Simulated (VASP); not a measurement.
A periodic (001) film of SiC (zinc blende) under biaxial in-plane strain, normal axis and ions relaxed with PBEsol. Gaps from mBJ in VASP (PAW), over mesh and path in the film cell's folded zone.

```
strain (%)  gap (eV)
----------  --------
-1             2.244
+0             2.333
+1             2.157
```

Task: Take the slope on the side of tension and predict the gap at +2 %.

Result: The slope is -0.176 eV per cent, which gives 2.333 + (-0.176)(+2) = 1.98 eV. The run gave 1.99 eV, +0.01 eV from the line.

Runs of the series that failed, ran out of time, didn't relax or are held back are left out.

The compound is SiC in the zinc blende structure. The cell was not relaxed at this level.
